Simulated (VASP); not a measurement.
VASP runs on CsSnI3 (space group Pm-3m) share one base input (PBE GGA, plane waves, VASP's PBE PAW potentials (set 64)) and change the settings named in each case.

KPOINTS:
```
Automatic mesh
0
Gamma
3 3 3
0 0 0
```

POSCAR:
```
CsSnI3
1
    6.4132120000     0.0000000000     0.0000000000
    0.0000000000     6.4132120000     0.0000000000
    0.0000000000     0.0000000000     6.4132120000
Cs Sn I
1 1 3
Direct
  0.5000000000   0.5000000000   0.5000000000
  0.0000000000   0.0000000000   0.0000000000
  0.5000000000   0.0000000000   0.0000000000
  0.0000000000   0.5000000000   0.0000000000
  0.0000000000   0.0000000000   0.5000000000
```

### INCAR
```
# general
SYSTEM   =  CsSnI3
PREC     =  Accurate
ENCUT    =  300
LREAL    =  F   # projection in real space or not
LASPH    =  T

# electronic loop
EDIFF    =  1E-6   # SCF stop (eV)
NELM     =  100
ALGO     =  Normal
LMAXMIX  =  4   # l cut-off of mixed one-centre charges

# smearing
ISMEAR   =  -1
SIGMA    =  0.01   # width (eV)

# functional
GGA      =  PE

# ions
ISIF     =  2   # forces and stress, cell fixed

# output
LWAVE    =  F
LCHARG   =  F
```

POTCAR, in this order: Cs_sv Sn_d I (PBE.64 set). Program: vasp_std.

| change | E(σ→0) (eV/atom) | pressure (GPa) |
|---|---|---|
| base run | -2.8285 | -1.15 |
| KPOINTS 10×10×10 Γ-centred mesh | -2.7991 | … |
| EDIFF = 1E-05 | -2.8285 | -1.16 |
| ENCUT = 525 | -2.8286 | -1.09 |
| NBANDS = 86 | -2.8285 | -1.14 |

Problem. Complete the blank.

Solution. 
- KPOINTS 10×10×10 Γ-centred mesh, pressure (GPa): -0.91

Energies of different potentials or functionals have different zeros.  Unless said otherwise, spin-orbit coupling is left out, though it shifts the bands of the heavy elements here.

Left out are runs that ran out of time, are held back, or changed the cell or the kind of run, fixed moments of cells without a moment, rows past the twelfth, gaps on odd meshes, pressures of charged cells and columns that move by less than the noise.

The structure comes from a computed database's CsSnI3 entry; how it stands against other phases isn't given here. The cell was not relaxed at this level, its lattice was scaled by up to 2.5 %.
